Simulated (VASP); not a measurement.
# SrBrF (space group P4/nmm): computed properties

Calculation: r2SCAN meta-GGA, VASP's PBE PAW potentials (set 64) (plane waves; VASP).

```
Quantity                                                                                                          Result
---------------------------------------------  -------------------------------------------------------------------------
space group                                                                                                 P4/nmm (129)
cell                                           a = 4.226 Å, b = 4.226 Å, c = 7.372 Å, α = 90.00°, β = 90.00°, γ = 90.00°
volume per atom                                                                                            21.94 Å³/atom
band gap (over mesh and band path)                                                                               5.82 eV
smallest direct gap (over mesh and band path)                                                                    5.82 eV
band-edge character                                                                                       direct, Γ to Γ
density                                                                                                       4.71 g/cm³
```

```cif
data_Br2F2Sr2
_chemical_formula_sum 'Sr2 Br2 F2'
_space_group_name_H-M_alt 'P4/nmm :1'
_space_group_IT_number 129
_space_group_name_Hall 'P 4ab 2ab -1ab'
_cell_length_a 4.22572
_cell_length_b 4.22572
_cell_length_c 7.37210
_cell_angle_alpha 90.000
_cell_angle_beta 90.000
_cell_angle_gamma 90.000
loop_
_space_group_symop_operation_xyz
  'x, y, z'
  '-y+1/2, x+1/2, z'
  '-x, -y, z'
  'y+1/2, -x+1/2, z'
  'x+1/2, -y+1/2, -z'
  '-y, -x, -z'
  '-x+1/2, y+1/2, -z'
  'y, x, -z'
  '-x+1/2, -y+1/2, -z'
  'y, -x, -z'
  'x+1/2, y+1/2, -z'
  '-y, x, -z'
  '-x, y, z'
  'y+1/2, x+1/2, z'
  'x, -y, z'
  '-y+1/2, -x+1/2, z'
loop_
_atom_site_label
_atom_site_type_symbol
_atom_site_symmetry_multiplicity
_atom_site_Wyckoff_symbol
_atom_site_fract_x
_atom_site_fract_y
_atom_site_fract_z
_atom_site_occupancy
Sr1 Sr 2 c 0.50000 0.00000 0.18474 1
Br1 Br 2 c 0.00000 0.50000 0.35136 1
F1 F 2 a 0.00000 0.00000 0.00000 1
```

The structure comes from a computed database's SrBrF entry (P4/nmm); how it stands against other phases isn't given here. It was relaxed first. Symmetry was kept, so distortions that lower it aren't found.
